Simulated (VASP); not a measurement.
# KCuBr2 (CuAu-ordered zincblende type (invented)) (Pmm2) in VASP: relaxation of the atoms with PBEsol

Aim: the relaxation of the atoms of KCuBr2 (CuAu-ordered zincblende type (invented)) with PBEsol.

Everything below comes from runs of VASP 6.6.1. Logs are shortened: lines on timing, memory, paths and dates and some standing lists are left out, and cuts for length are marked.

### Step 1. The cell of the first run

It takes space group Pmm2 (No. 25, orthorhombic). Conventional cell: a = 4.303 Å, b = 4.324 Å, c = 6.797 Å, α = 90.00°, β = 90.00°, γ = 90.00°. Within 4.1 Å of K (site symmetry mm2) lie 4 Br at 3.09 to 3.10 Å. Within 3.2 Å of Cu (site symmetry mm2) lie 4 Br at 2.45 to 2.46 Å. Br (site symmetry mm2) has 2 Cu at 2.45 Å and 2 K at 3.10 Å within 3.2 Å. Br (site symmetry mm2) has 2 Cu at 2.46 Å and 2 K at 3.09 Å within 3.3 Å.

### Step 2. Relaxation of the atoms, PBEsol (strain xx of -0.005)

INCAR reads:

```
PREC = Accurate
ENCUT = 520
EDIFF = 1E-7
ISMEAR = 0
SIGMA = 0.01
LREAL = F
LASPH = T
NELM = 60
ALGO = Normal
ISIF = 2
LWAVE = F
LCHARG = F
GGA = PS
IBRION = 2
NSW = 50
EDIFFG = -0.002
```

KPOINTS reads:

```
Automatic mesh
0
Gamma
  6 6 4
```

POSCAR reads:

```
KCuBr2
1.0
    4.3026890527      0.0000000000      0.0000000000
    0.0000000000      4.3243106057      0.0000000000
    0.0000000000      0.0000000000      6.7970627672
K Cu Br
1 1 2
Direct
    0.0000000000      0.0000000000      0.0000000000
    0.5000000000      0.5000000000      0.5000000000
    0.0000000000      0.5000000000      0.3265512753
    0.5000000000      0.0000000000      0.6734487247
```

Potentials or basis: VASP PAW PBE potentials, release 64 (K_sv, Cu, Br).

Run with:

```bash
> cat potpaw_PBE.64/K_sv/POTCAR potpaw_PBE.64/Cu/POTCAR potpaw_PBE.64/Br/POTCAR > POTCAR
> mpirun -np 1 vasp_std > vasp.out
```

OUTCAR:

```text
PREC = Accurate
   ENCUT = 520
   EDIFF = 1E-7
   ISMEAR = 0
   LREAL = F
   LASPH = T
   NELM = 60
   ISIF = 2
   GGA = PS
   IBRION = 2
   NSW = 50
   EDIFFG = -0.002

 ion  position               nearest neighbor table
   1  0.000  0.000  0.000-   4 3.09   4 3.09   3 3.10   3 3.10
   2  0.500  0.500  0.500-   3 2.45   3 2.45   4 2.46   4 2.46
   3  0.000  0.500  0.327-   2 2.45   2 2.45   1 3.10   1 3.10
   4  0.500  0.000  0.673-   2 2.46   2 2.46   1 3.09   1 3.09

  LATTYP: Found a simple orthorhombic cell.
 ALAT       =     4.3026890527
 B/A-ratio  =     1.0050251256
 C/A-ratio  =     1.5797243733

  Lattice vectors:

 A1 = (   4.3026890527,   0.0000000000,   0.0000000000)
 A2 = (   0.0000000000,   4.3243106057,   0.0000000000)
 A3 = (   0.0000000000,   0.0000000000,   6.7970627672)

Analysis of symmetry for initial positions (statically):
=====================================================================
 Subroutine PRICEL returns:
 Original cell was already a primitive cell.

 Routine SETGRP: Setting up the symmetry group for a
 simple orthorhombic supercell.

 Subroutine GETGRP returns: Found  4 space group operations
 (whereof  4 operations were pure point group operations)
 out of a pool of  8 trial point group operations.

The static configuration has the point symmetry C_2v.

Analysis of symmetry for dynamics (positions and initial velocities):
=====================================================================
 Subroutine PRICEL returns:
 Original cell was already a primitive cell.

 Routine SETGRP: Setting up the symmetry group for a
 simple orthorhombic supercell.

 Subroutine GETGRP returns: Found  4 space group operations
 (whereof  4 operations were pure point group operations)
 out of a pool of  8 trial point group operations.

The dynamic configuration has the point symmetry C_2v.

 Subroutine INISYM returns: Found  4 space group operations
 (whereof  4 operations are pure point group operations),
 and found     1 'primitive' translations

----------------------------------------------------------------------------------------

                                     Primitive cell

  volume of cell :     126.4673

  direct lattice vectors                    reciprocal lattice vectors
     4.302689053  0.000000000  0.000000000     0.232412798  0.000000000  0.000000000
     0.000000000  4.324310606  0.000000000     0.000000000  0.231250734  0.000000000
     0.000000000  0.000000000  6.797062767     0.000000000  0.000000000  0.147122372

  length of vectors
     4.302689053  4.324310606  6.797062767     0.232412798  0.231250734  0.147122372

  position of ions in fractional coordinates (direct lattice)
     0.000000000  0.000000000  0.000000000
     0.500000000  0.500000000  0.500000000
     0.000000000  0.500000000  0.326551275
     0.500000000  0.000000000  0.673448725

  ion indices of the primitive-cell ions
   primitive index   ion index
                 1           1
                 2           2
                 3           3
                 4           4

----------------------------------------------------------------------------------------

 KPOINTS: Automatic mesh

Automatic generation of k-mesh.
 Grid dimensions read from file:
 generate k-points for:    6    6    4

 Generating k-lattice:

  Cartesian coordinates                     Fractional coordinates (reciprocal lattice)
     0.038735466  0.000000000  0.000000000     0.166666667  0.000000000  0.000000000
     0.000000000  0.038541789  0.000000000     0.000000000  0.166666667  0.000000000
     0.000000000  0.000000000  0.036780593     0.000000000  0.000000000  0.250000000

  Length of vectors
     0.038735466  0.038541789  0.036780593

  Shift w.r.t. Gamma in fractional coordinates (k-lattice)
     0.000000000  0.000000000  0.000000000

 Subroutine IBZKPT returns following result:
 ===========================================

 Found     48 irreducible k-points:

 Following reciprocal coordinates:
            Coordinates               Weight
  0.000000  0.000000  0.000000      1.000000
  0.166667  0.000000  0.000000      2.000000
  0.333333  0.000000  0.000000      2.000000
  0.500000  0.000000  0.000000      1.000000
  0.000000  0.166667  0.000000      2.000000
  0.166667  0.166667  0.000000      4.000000
[... 16 lines left out ...]
  0.333333  0.166667  0.250000      8.000000
  0.500000  0.166667  0.250000      4.000000
 [... further k-points ...]
   k-points           NKPTS =     48   k-points in BZ     NKDIM =     48   number of bands    NBANDS=     21
   number of dos      NEDOS =    301   number of ions     NIONS =      4
   total plane-waves  NPLWV =  55296
   dimension x,y,z NGX =    32 NGY =   32 NGZ =   54
   dimension x,y,z NGXF=    64 NGYF=   64 NGZF=  108
   ions per type =               1   1   2
   NGX,Y,Z   is equivalent  to a cutoff of  12.36, 12.30, 13.21 a.u.
   NGXF,Y,Z  is equivalent  to a cutoff of  24.73, 24.60, 26.42 a.u.
 SYSTEM =  unknown system
   PREC   = accura    normal or accurate (medium, high low for compatibility)
   ISTART =      0    job   : 0-new  1-cont  2-samecut
   ICHARG =      2    charge: 1-file 2-atom 10-const
   ISPIN  =      1    spin polarized calculation?
   LNONCOLLINEAR =      F non collinear calculations
   LSORBIT =      F    spin-orbit coupling
   LASPH  =      T    aspherical Exc in radial PAW
   ENCUT  =  520.0 eV  38.22 Ry    6.18 a.u.   8.00  8.04 12.64*2*pi/ulx,y,z
   NELM   =     60;   NELMIN=  2; NELMDL= -5     # of ELM steps
   EDIFF  = 0.1E-06   stopping-criterion for ELM
   LREAL  =      F    real-space projection
   EDIFFG = -.2E-02   stopping-criterion for IOM
   NSW    =     50    number of steps for IOM
   IBRION =      2    ionic relax: 0-MD 1-quasi-New 2-CG
   NFREE  =      1    steps in history (QN), initial steepest desc. (CG)
   ISIF   =      2    stress and relaxation
   ISYM   =      2    0-nonsym 1-usesym 2-fastsym
   POTIM  = 0.5000    time-step for ionic-motion
   TEBEG  =    0.0;   TEEND  =   0.0 temperature during run
   PSTRESS=    0.0 pullay stress
   NELECT =      34.0000    total number of electrons
   NUPDOWN=      -1.0000    fix difference up-down
   EMIN   =  10.00;   EMAX   =-10.00  energy-range for DOS
   EFERMI =   0.00;   METHOD = LEGACY
   ISMEAR =     0;   SIGMA  =   0.01  broadening in eV -4-tet -1-fermi 0-gaus
   EFERMI_NEDOS =   21; number of points for ismear=-14 and -15
   IALGO  =     38    algorithm
   IMIX   =      4    mixing-type and parameters
     AMIX     =   0.40;   BMIX     =  1.00
     AMIX_MAG =   1.60;   BMIX_MAG =  1.00
  volume/ion in A,a.u.               =      31.62       213.36
  Fermi-wavevector in a.u.,A,eV,Ry     =   1.056595  1.996674 15.189440  1.116392
  Thomas-Fermi vector in A             =   2.191836
   LORBIT       =      0    0 simple, 1 ext, 2 COOP (PROOUT), +10 PAW based schemes
   GGA     = PS    functional components
   LHFCALC =     F    Hartree Fock is set to
   AEXX    =    0.0000 exact exchange contribution
   IVDW    =     0    specifies the selected vdW correction
   LEPSILON=     F    determine dielectric tensor
   LRPA    =     F    only Hartree local field effects (RPA)
 conjugate gradient relaxation of ions
 non-spin polarized calculation
 Gauss-broadening in eV      SIGMA  =   0.01
  energy-cutoff  :      520.00
  volume of cell :      126.47
 maximum number of plane-waves:      3440
   NGX = 17   NGY = 17   NGZ = 25

--------------------------------------- Ionic step        1  -------------------------------------------

 number of electron      33.9999989 magnetization

 Free energy of the ion-electron system (eV)
  ---------------------------------------------------
  ext. energy  EPLUGINS =         0.00000000
  ---------------------------------------------------
  free energy    TOTEN  =       -12.61191987 eV

  energy without entropy =      -12.61191987  energy(sigma->0) =      -12.61191987

------------------------ aborting loop because EDIFF is reached ----------------------------------------

  FORCE on cell =-STRESS in cart. coord.  units (eV):
  Direction    XX          YY          ZZ          XY          YZ          ZX
  --------------------------------------------------------------------------------------
  -------------------------------------------------------------------------------------
  Total        0.2416955      0.0972612      0.1605891      0.0000000      0.0000000      0.0000000
  in kB        3.0619701      1.2321739      2.0344565      0.0000000      0.0000000      0.0000000
  external PRESSURE =       2.1095335 kB  Pullay stress =       0.0000000 kB
[... 175 lines left out ...]
  energy  without entropy=      -12.6120376028  energy(sigma->0) =      -12.61203760

--------------------------------------- Ionic step        6  -------------------------------------------

 number of electron      33.9999989 magnetization

 Free energy of the ion-electron system (eV)
  ---------------------------------------------------
  ext. energy  EPLUGINS =         0.00000000
  ---------------------------------------------------
  free energy    TOTEN  =       -12.61203847 eV

  energy without entropy =      -12.61203847  energy(sigma->0) =      -12.61203847

 E-fermi :   0.9861     XC(G=0):  -7.8044

 val. band max:        0.9358513902   @ k =   0.0000   0.1667   0.0000
 cond. band min:       2.1991879585   @ k =   0.0000   0.0000   0.0000
 fundamental gap:      1.2633365683
 Fermi energy:         0.9861084017

 k-point     1 :       0.0000    0.0000    0.0000
  band No.  band energies     occupation
      1     -29.1326      2.00000
      2     -14.2409      2.00000
      3     -14.0236      2.00000
      4     -12.7192      2.00000
      5     -12.7180      2.00000
      6     -12.4450      2.00000
[... 550 lines left out ...]
      5     -12.6946      2.00000
      6     -12.5710      2.00000
[... 13 lines left out ...]
     20       5.6377      0.00000
     21       6.4896      0.00000

 [... further k-points ...]
[... 5 lines left out ...]
  --------------------------------------------------------------------------------------
  -------------------------------------------------------------------------------------
  Total        0.1976583      0.1038850      0.1630796      0.0000000      0.0000000      0.0000000
  in kB        2.5040755      1.3160893      2.0660083      0.0000000      0.0000000      0.0000000
  external PRESSURE =       1.9620577 kB  Pullay stress =       0.0000000 kB
[... 19 lines left out ...]
  FREE ENERGIE OF THE ION-ELECTRON SYSTEM (eV)
  ---------------------------------------------------
  free  energy   TOTEN  =       -12.6120384655 eV

  energy  without entropy=      -12.6120384655  energy(sigma->0) =      -12.61203847

 reached required accuracy - stopping structural energy minimisation
```

Wall time 3.5 min (1 thread of Intel Xeon Platinum 8488C (Sapphire Rapids), shared host); peak memory 0.33 GiB.

Results:

```
Free energy               : -12.6120 eV
Energy gained by relaxing : 0.0 meV/atom
Ionic steps               : 6
Pressure after relaxing   : 0.2 GPa
Band gap on the k mesh    : 1.26 eV (least direct gap 1.27 eV)
```

Stress tensor (GPa, compression positive):
```
0.25 0.00 0.00
0.00 0.13 0.00
0.00 0.00 0.21
```

The path:
```
step  energy change (eV)  largest force (eV/Å)  pressure (GPa)
   1              0.0000                0.0287            0.21
   2              0.0000                0.0220            0.21
   3             -0.0001                0.0033            0.20
   4             -0.0001                0.0025            0.20
   5             -0.0001                0.0028            0.20
   6             -0.0001                0.0019            0.20
```

Final structure:
```yaml
crystal:
  lattice:
    - [4.30269, 0.00000, 0.00000]
    - [0.00000, 4.32431, 0.00000]
    - [0.00000, 0.00000, 6.79706]
  atoms:
    - { symbol: K, position: [0.00000, 0.00000, 0.00039] }
    - { symbol: Cu, position: [0.50000, 0.50000, 0.50037] }
    - { symbol: Br, position: [0.00000, 0.50000, 0.32569] }
    - { symbol: Br, position: [0.50000, 0.00000, 0.67356] }
```

Levels at points of the mesh, in eV from the valence-band top:
| k point | band 14 | band 15 | band 16 | band 17 | band 18 | band 19 | band 20 | band 21 |
| --- | --- | --- | --- | --- | --- | --- | --- | --- |
| (0.00, 0.00, 0.00) | -0.88 | -0.04 | -0.03 | -0.01 | 1.26 | 3.18 | 4.70 | 5.07 |
| (0.50, 0.00, 0.00) | -0.78 | -0.62 | -0.29 | -0.13 | 3.28 | 4.26 | 4.42 | 6.00 |
| (0.00, 0.50, 0.00) | -0.78 | -0.61 | -0.28 | -0.13 | 3.32 | 4.24 | 4.41 | 5.99 |
| (0.50, 0.50, 0.00) | -1.05 | -1.05 | -0.56 | -0.54 | 3.60 | 4.11 | 4.11 | 6.79 |
| (0.00, 0.00, 0.50) | -0.89 | -0.18 | -0.01 | 0.00 | 2.60 | 3.04 | 4.34 | 5.11 |
| (0.50, 0.00, 0.50) | -0.77 | -0.61 | -0.28 | -0.10 | 2.74 | 4.55 | 5.29 | 5.54 |
| (0.00, 0.50, 0.50) | -0.77 | -0.61 | -0.27 | -0.10 | 2.76 | 4.53 | 5.28 | 5.54 |
| (0.50, 0.50, 0.50) | -1.05 | -1.05 | -0.64 | -0.48 | 4.32 | 4.33 | 4.44 | 5.76 |

Caveat: the cell differs from its parent crystal (strain xx of -0.005); the PAW data sets were made with another functional, which shifts forces and pressure a little.
